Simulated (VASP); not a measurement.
Level of theory: PBEsol GGA, VASP's PBE PAW potentials (set 64) (plane waves; VASP).

A VASP calculation is set up with these files.

KPOINTS:
```
Automatic
0
gamma
7 7 5
```

**POSCAR**
```
SiC
1
    3.1754755800     0.0000000000     0.0000000000
    0.0000000000     3.1754755800     0.0000000000
    0.0000000000     0.0000000000     4.2603134557
Si C
2 2
Direct
  1.0000000000   0.0000000000   0.0000000000
  0.5000000000   0.5000000000   0.5000000000
  0.5000000000   1.0000000000   0.2500000000
  0.0000000000   0.5000000000   0.7500000000
```

INCAR:
```
# general
SYSTEM             =SiC
PREC               =Accurate
ENCUT              =620   # plane-wave cut-off (eV)
LREAL              =.False.   # projection in real space or not
LASPH              =.True.   # aspherical one-centre terms

# electronic loop
EDIFF              =1E-6   # SCF stop (eV)
NELM               =100   # most electronic steps
ALGO               =Normal

# smearing
ISMEAR             =0
SIGMA              =0.05

# functional
GGA                =PS

# ions
IBRION             =2   # conjugate gradients
NSW                =30   # most ionic steps
ISIF               =3   # ions, shape and volume
EDIFFG             =-0.01   # ionic stop

# output
LWAVE              =.False.
LCHARG             =.False.

# other
LATTICE_CONSTRAINTS=.FALSE. .FALSE. .TRUE.
```

POTCAR, in this order: Si C (PBE.64 set). Program: vasp_std.

Output of the run:

**OSZICAR**
```
       N       E                     dE             d eps       ncg     rms          rms(c)
DAV:   1     0.415366816809E+02    0.41537E+02   -0.80819E+03   720   0.133E+03
DAV:   2    -0.313599526676E+02   -0.72897E+02   -0.66383E+02  1064   0.203E+02
DAV:   3    -0.350745817499E+02   -0.37146E+01   -0.36893E+01   944   0.445E+01
DAV:   4    -0.351211253146E+02   -0.46544E-01   -0.46504E-01   876   0.583E+00
DAV:   5    -0.351219453670E+02   -0.82005E-03   -0.81986E-03   932   0.737E-01    0.118E+01
DAV:   6    -0.318607197043E+02    0.32612E+01   -0.95871E+00   884   0.195E+01    0.534E+00
DAV:   7    -0.317662935624E+02    0.94426E-01   -0.85743E-01   944   0.614E+00    0.231E+00
DAV:   8    -0.317389424945E+02    0.27351E-01   -0.54520E-02   828   0.169E+00    0.487E-01
DAV:   9    -0.317365611776E+02    0.23813E-02   -0.71666E-03   880   0.601E-01    0.126E-01
DAV:  10    -0.317366690702E+02   -0.10789E-03   -0.53887E-04   848   0.174E-01    0.573E-02
DAV:  11    -0.317366680589E+02    0.10112E-05   -0.50225E-05   892   0.591E-02    0.125E-02
DAV:  12    -0.317366685855E+02   -0.52662E-06   -0.24910E-06   812   0.122E-02
   1 F= -.31736669E+02 E0= -.31736669E+02  d E =-.317367E+02
```

File OUTCAR:
```
------------------------ aborting loop because EDIFF is reached ----------------------------------------
  FORCE on cell =-STRESS in cart. coord.  units (eV):
  Direction    XX          YY          ZZ          XY          YZ          ZX
  --------------------------------------------------------------------------------------
  Total       -3.1621190     -3.1621190     -0.0022036      0.0000000      0.0000000      0.0000000
  in kB     -117.9314605   -117.9314605     -0.0821821      0.0000000      0.0000000      0.0000000
  external PRESSURE =     -78.6483677 kB  Pullay stress =       0.0000000 kB
  volume of cell :       42.96
      direct lattice vectors                 reciprocal lattice vectors
     3.175475580  0.000000000  0.000000000     0.314913459  0.000000000  0.000000000
     0.000000000  3.175475580  0.000000000     0.000000000  0.314913459  0.000000000
     0.000000000  0.000000000  4.260313456     0.000000000  0.000000000  0.234724513
  FREE ENERGIE OF THE ION-ELECTRON SYSTEM (eV)
  ---------------------------------------------------
  free  energy   TOTEN  =       -31.7366685855 eV

  energy  without entropy=      -31.7366685855  energy(sigma->0) =      -31.73666859

 reached required accuracy - stopping structural energy minimisation
```
(Selected blocks of OUTCAR.)

The compound is SiC in the zinc blende structure. This cell is a film held at an in-plane strain of +3 % and +3 %.
